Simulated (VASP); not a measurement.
These are PBE GGA with spin-orbit coupling, VASP's PBE PAW potentials (set 64) (plane waves; VASP) values and carry that method's errors.

VASP ran on this input.

**KPOINTS**
```
Automatic mesh
0
Gamma
4 4 4
0 0 0
```

### INCAR
```
SYSTEM  =  Ge8
PREC  =  Accurate; ENCUT  =  400; LREAL  =  F
LASPH  =  T
EDIFF  =  1E-6; NELM  =  100; ALGO  =  Normal
LMAXMIX  =  4
ISMEAR  =  0; SIGMA  =  0.05
GGA  =  PE; GGA_COMPAT  =  F
MAGMOM  =  24*0; LSORBIT  =  T
LWAVE  =  T; LCHARG  =  F
```

File POSCAR:
```
Ge8
5.7498160
  1.0000000489   0.0000000000   0.0000000000
  0.0000000000   1.0000000489   0.0000000000
  0.0000000000   0.0000000000   1.0000000489
Ge
8
direct
  0.0000000000   0.0000000000   0.0000000000
  0.2500000000   0.2500000000   0.2500000000
  0.5000000000   0.5000000000   0.0000000000
  0.7500000000   0.7500000000   0.2500000000
  0.5000000000   0.0000000000   0.5000000000
  0.7500000000   0.2500000000   0.7500000000
  0.0000000000   0.5000000000   0.5000000000
  0.2500000000   0.7500000000   0.7500000000
```

POTCAR, in this order: Ge_d (PBE.64 set). Program: vasp_ncl.

The resulting files:

OUTCAR:
```
 ion  position               nearest neighbor table
   1  0.000  0.000  0.000-   2 2.49   4 2.49   6 2.49   8 2.49
   2  0.250  0.250  0.250-   1 2.49   3 2.49   5 2.49   7 2.49
   3  0.500  0.500  0.000-   2 2.49   4 2.49   6 2.49   8 2.49
   4  0.750  0.750  0.250-   1 2.49   3 2.49   5 2.49   7 2.49
   5  0.500  0.000  0.500-   2 2.49   4 2.49   6 2.49   8 2.49
   6  0.750  0.250  0.750-   1 2.49   3 2.49   5 2.49   7 2.49
   7  0.000  0.500  0.500-   2 2.49   4 2.49   6 2.49   8 2.49
   8  0.250  0.750  0.750-   1 2.49   3 2.49   5 2.49   7 2.49
  LATTYP: Found a simple cubic cell.
 ALAT       =     5.7498162809
 Subroutine PRICEL returns following result:
  LATTYP: Found a face centered cubic cell.
 ALAT       =     5.7498162809
 Subroutine GETGRP returns: Found 48 space group operations
The static configuration has the point symmetry T_d .
 The point group associated with its full space group is O_h .
The dynamic configuration has the point symmetry T_d .
The overall configuration has the point symmetry T_d .
 Subroutine INISYM returns: Found 48 space group operations
 Subroutine IBZKPT returns following result:
 Found     10 irreducible k-points:

 Following reciprocal coordinates:
            Coordinates               Weight
  0.000000  0.000000  0.000000      1.000000
  0.250000  0.000000  0.000000      6.000000
  0.500000  0.000000  0.000000      3.000000
  0.250000  0.250000  0.000000     12.000000
  0.500000  0.250000  0.000000     12.000000
  0.500000  0.500000  0.000000      3.000000
  0.250000  0.250000  0.250000      8.000000
  0.500000  0.250000  0.250000     12.000000
  0.500000  0.500000  0.250000      6.000000
  0.500000  0.500000  0.500000      1.000000
   k-points           NKPTS =     10   k-points in BZ     NKDIM =     10   number of bands    NBANDS=    134
   number of dos      NEDOS =    301   number of ions     NIONS =      8
   total plane-waves  NPLWV =  64000
   dimension x,y,z NGX =    40 NGY =   40 NGZ =   40
   dimension x,y,z NGXF=    80 NGYF=   80 NGZF=   80
   ions per type =               8
   PREC   = accura    normal or accurate (medium, high low for compatibility)
   ISTART =      0    job   : 0-new  1-cont  2-samecut
   ICHARG =      2    charge: 1-file 2-atom 10-const
   ISPIN  =      1    spin polarized calculation?
   LNONCOLLINEAR =      T non collinear calculations
   LSORBIT =      T    spin-orbit coupling
   INIWAV =      1    electr: 0-lowe 1-rand  2-diag
   ENCUT  =  400.0 eV  29.40 Ry    5.42 a.u.   9.38  9.38  9.38*2*pi/ulx,y,z
   NELM   =    100;   NELMIN=  2; NELMDL= -5     # of ELM steps
   EDIFF  = 0.1E-05   stopping-criterion for ELM
   LREAL  =      F    real-space projection
   NLSPLINE    = F    spline interpolate recip. space projectors
   LMAXMIX     =    4 max onsite mixed and CHGCAR
   VOSKOWN=      0    Vosko Wilk Nusair interpolation
   EDIFFG = 0.1E-04   stopping-criterion for IOM
   NSW    =      0    number of steps for IOM
   NBLOCK =      1;   KBLOCK =      1    inner block; outer block
   IBRION =     -1    ionic relax: 0-MD 1-quasi-New 2-CG
   NFREE  =      0    steps in history (QN), initial steepest desc. (CG)
   ISIF   =      2    stress and relaxation
   ISYM   =      2    0-nonsym 1-usesym 2-fastsym
   TEIN   =    0.0    initial temperature
   TEBEG  =    0.0;   TEEND  =   0.0 temperature during run
   SMASS  =  -3.00    Nose mass-parameter (am)
   PSTRESS=    0.0 pullay stress
   NELECT =     112.0000    total number of electrons
   EFERMI =   0.00;   METHOD = LEGACY
   ISMEAR =     0;   SIGMA  =   0.05  broadening in eV -4-tet -1-fermi 0-gaus
   IALGO  =     38    algorithm
   LDIAG  =      T    sub-space diagonalisation (order eigenvalues)
   IMIX   =      4    mixing-type and parameters
     AMIX     =   0.40;   BMIX     =  1.00
     AMIX_MAG =   1.60;   BMIX_MAG =  1.00
     AMIN     =   0.10
...
```

**OSZICAR**
```
       N       E                     dE             d eps       ncg     rms          rms(c)
DAV:   1     0.153405581409E+04    0.15341E+04   -0.40804E+04  2982   0.402E+03
DAV:   2     0.294206912771E+03   -0.12398E+04   -0.12011E+04  2680   0.101E+03
DAV:   3     0.195300345670E+01   -0.29225E+03   -0.27644E+03  2788   0.262E+02
DAV:   4    -0.347545624115E+02   -0.36708E+02   -0.35430E+02  3074   0.990E+01
DAV:   5    -0.364186335273E+02   -0.16641E+01   -0.16425E+01  2952   0.224E+01    0.623E+00
DAV:   6    -0.362723651198E+02    0.14627E+00   -0.50551E-01  3270   0.347E+00    0.354E+00
DAV:   7    -0.361640035945E+02    0.10836E+00   -0.18102E-01  2992   0.208E+00    0.540E-01
DAV:   8    -0.361689584914E+02   -0.49549E-02   -0.16087E-02  3032   0.744E-01    0.274E-01
DAV:   9    -0.361718050171E+02   -0.28465E-02   -0.15705E-03  3502   0.139E-01    0.114E-01
DAV:  10    -0.361728052444E+02   -0.10002E-02   -0.13184E-03  2836   0.978E-02    0.234E-02
DAV:  11    -0.361728112256E+02   -0.59812E-05   -0.35096E-05  3244   0.573E-02    0.912E-03
DAV:  12    -0.361728194059E+02   -0.81803E-05   -0.10460E-05  2060   0.139E-02    0.362E-03
DAV:  13    -0.361728202118E+02   -0.80593E-06   -0.74881E-07  1916   0.594E-03
   1 F= -.36172820E+02 E0= -.36172089E+02  d E =-.146296E-02  mag=     0.0000     0.0000    -0.0000
```

OUTCAR:
```
------------------------ aborting loop because EDIFF is reached ----------------------------------------
  FORCE on cell =-STRESS in cart. coord.  units (eV):
  Direction    XX          YY          ZZ          XY          YZ          ZX
  --------------------------------------------------------------------------------------
  Total        0.1575625      0.1575625      0.1575625      0.0000000      0.0000000      0.0000000
  in kB        1.3280109      1.3280109      1.3280109      0.0000000      0.0000000      0.0000000
  external PRESSURE =       1.3280109 kB  Pullay stress =       0.0000000 kB
  volume of cell :      190.09
      direct lattice vectors                 reciprocal lattice vectors
     5.749816281  0.000000000  0.000000000     0.173918600  0.000000000  0.000000000
     0.000000000  5.749816281  0.000000000     0.000000000  0.173918600  0.000000000
     0.000000000  0.000000000  5.749816281     0.000000000  0.000000000  0.173918600
 POSITION                                       TOTAL-FORCE (eV/Angst)
 -----------------------------------------------------------------------------------
      0.00000      0.00000      0.00000        -0.000000     -0.000000     -0.000000
      1.43745      1.43745      1.43745        -0.000000      0.000000     -0.000000
      2.87491      2.87491      0.00000        -0.000000     -0.000000     -0.000000
      4.31236      4.31236      1.43745        -0.000000     -0.000000     -0.000000
      2.87491      0.00000      2.87491        -0.000000     -0.000000     -0.000000
      4.31236      1.43745      4.31236         0.000000      0.000000      0.000000
      0.00000      2.87491      2.87491         0.000000      0.000000      0.000000
      1.43745      4.31236      4.31236         0.000000      0.000000      0.000000
 -----------------------------------------------------------------------------------
    total drift:                               -0.000000     -0.000000     -0.000000
  FREE ENERGIE OF THE ION-ELECTRON SYSTEM (eV)
  ---------------------------------------------------
  free  energy   TOTEN  =       -36.1728202118 eV

  energy  without entropy=      -36.1713572546  energy(sigma->0) =      -36.17208873

 Ion:    1  E_soc:     -0.0188479

 Ion:    2  E_soc:     -0.0188479

 Ion:    3  E_soc:     -0.0188479

 Ion:    4  E_soc:     -0.0188479

 Ion:    5  E_soc:     -0.0188479

 Ion:    6  E_soc:     -0.0188479

 Ion:    7  E_soc:     -0.0188479

 Ion:    8  E_soc:     -0.0188479
```
(Selected blocks of OUTCAR.)

**OUTCAR**
```
 val. band max:        4.3426135792   @ k =   0.0000   0.0000   0.0000

 cond. band min:       4.5739649777   @ k =   0.5000   0.5000   0.5000


 Fermi energy:         4.5493177185

 k-point     1 :       0.0000    0.0000    0.0000
  band No.  band energies     occupation
      1     -20.4860      1.00000
      2     -20.4860      1.00000
      3     -20.4860      1.00000
      4     -20.4860      1.00000
      5     -20.4812      1.00000
      6     -20.4812      1.00000
      7     -20.4812      1.00000
      8     -20.4812      1.00000
      9     -20.4812      1.00000
     10     -20.4812      1.00000
     11     -20.4812      1.00000
     12     -20.4812      1.00000
     13     -20.4812      1.00000
     14     -20.4812      1.00000
     15     -20.4812      1.00000
     16     -20.4812      1.00000
     17     -20.4312      1.00000
     18     -20.4312      1.00000
     19     -20.4312      1.00000
     20     -20.4312      1.00000
     21     -20.4312      1.00000
     22     -20.4312      1.00000
     23     -20.4312      1.00000
     24     -20.4312      1.00000
     25     -20.4312      1.00000
     26     -20.4312      1.00000
     27     -20.4312      1.00000
     28     -20.4312      1.00000
     29     -20.4303      1.00000
     30     -20.4303      1.00000
     31     -20.4303      1.00000
     32     -20.4303      1.00000
     33     -19.9787      1.00000
     34     -19.9787      1.00000
     35     -19.9180      1.00000
     36     -19.9180      1.00000
     37     -19.9180      1.00000
     38     -19.9180      1.00000
     39     -19.9180      1.00000
     40     -19.9180      1.00000
     41     -19.9180      1.00000
     42     -19.9180      1.00000
     43     -19.9180      1.00000
     44     -19.9180      1.00000
     45     -19.9180      1.00000
     46     -19.9180      1.00000
     47     -19.8557      1.00000
     48     -19.8557      1.00000
     49     -19.8557      1.00000
     50     -19.8557      1.00000
     51     -19.8529      1.00000
...
```

The cell is the 8-atom cubic supercell of diamond-structure germanium, so the L points of the primitive cell fold onto k = (0.5, 0.5, 0.5). The band edges printed above don't bound a gap: on this mesh PBE with spin-orbit coupling makes germanium a metal, with a gap of 0, whereas real germanium is a semiconductor.
